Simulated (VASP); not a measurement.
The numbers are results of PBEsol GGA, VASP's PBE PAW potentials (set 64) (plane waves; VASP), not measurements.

Input for VASP

### KPOINTS
```
Automatic
0
G
  10 10 10
```

File POSCAR:
```
GdS
3.8954420
  0.0000000000   0.7071067207   0.7071067207
  0.7071067207   0.0000000000   0.7071067207
  0.7071067207   0.7071067207   0.0000000000
Gd S
1 1
Cart
  0.0000000000   0.0000000000   0.0000000000
  0.7584487764   0.7071067207   0.7071067207
```

### INCAR
```
SYSTEM=GdS
PREC=Accurate; ENCUT=480; LREAL=.FALSE.
LASPH=.TRUE.
EDIFF=1E-7; NELM=100; ALGO=Normal
LMAXMIX=6
ISMEAR=1; SIGMA=0.1
GGA=PS
ISIF=2
LWAVE=.FALSE.; LCHARG=.FALSE.
```

POTCAR, in this order: Gd_3 S (PBE.64 set). Program: vasp_std.

The 4f electrons are frozen in the core of the lanthanide potential, so 4f levels, which can set the real gap, and their magnetism are missing.

Q: What does the run give for the energy per atom (σ→0), pressure, largest force, band gap (on the k-mesh)?

A: 
```yaml
energy per atom (σ→0): -6.764 eV/atom
band gap (on the k-mesh): none (metal, semimetal or under 0.01 eV)
pressure: 1.87 GPa
largest_force: 1.688 eV/Å
```

**OSZICAR**
```
...
DAV:   8    -0.135282321279E+02    0.61884E-02   -0.36157E-02  2628   0.127E+00    0.277E-01
DAV:   9    -0.135282756695E+02   -0.43542E-04   -0.14540E-03  2845   0.339E-01    0.193E-01
DAV:  10    -0.135282810538E+02   -0.53843E-05   -0.85773E-05  2766   0.678E-02    0.704E-02
DAV:  11    -0.135282797697E+02    0.12840E-05   -0.26516E-05  2861   0.331E-02    0.556E-02
DAV:  12    -0.135282789328E+02    0.83691E-06   -0.26118E-06  2757   0.128E-02    0.202E-02
DAV:  13    -0.135282788107E+02    0.12211E-06   -0.33547E-07  2742   0.453E-03    0.607E-03
DAV:  14    -0.135282787917E+02    0.18952E-07   -0.26528E-08  1662   0.146E-03
   1 F= -.13528279E+02 E0= -.13528465E+02  d E =0.557341E-03
```

The structure comes from a computed database's GdS entry (Fm-3m); how it stands against other phases isn't given here. This cell was strained or had an atom moved on purpose. The electron count is odd and the run is not spin-polarised, which forces a metal.
